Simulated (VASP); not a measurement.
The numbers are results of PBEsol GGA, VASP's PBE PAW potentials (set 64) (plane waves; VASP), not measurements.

The input files of a VASP run:

**POSCAR**
```
CuI
1
    0.0000000000     2.9685087804     2.9685087804
    2.9685087804     0.0000000000     2.9685087804
    2.9685087804     2.9685087804     0.0000000000
Cu I
1 1
Direct
  0.0000000000   0.0000000000   0.0000000000
  0.2457891315   0.2542108685   0.2542108685
```

KPOINTS:
```
K-points
0
Gamma
 8 8 8
0 0 0
```

**INCAR**
```
SYSTEM = CuI
PREC = Accurate
ENCUT = 480
EDIFF = 1E-7
NELM = 100
ALGO = Normal
LREAL = .FALSE.
LASPH = .TRUE.
ISMEAR = 0
SIGMA = 0.05
GGA = PS
LMAXMIX = 4
LWAVE = .FALSE.
LCHARG = .FALSE.
ISIF = 2
```

POTCAR, in this order: Cu I (PBE.64 set). Program: vasp_std.

**Question.** What will the output report for the number of irreducible k-points (NKPTS), number of bands (NBANDS), largest plane-wave count, number of space-group operations, FFT grid (NGX, NGY, NGZ)?

**Answer.** 
The number of irreducible k-points (NKPTS) comes out as 95, the number of bands (NBANDS) comes out as 13 and the largest plane-wave count is 1283. The number of space-group operations is 4 and the FFT grid (NGX, NGY, NGZ) comes out as 30 × 30 × 30.

The compound is CuI in the zinc blende structure. This cell was strained or had an atom moved on purpose.
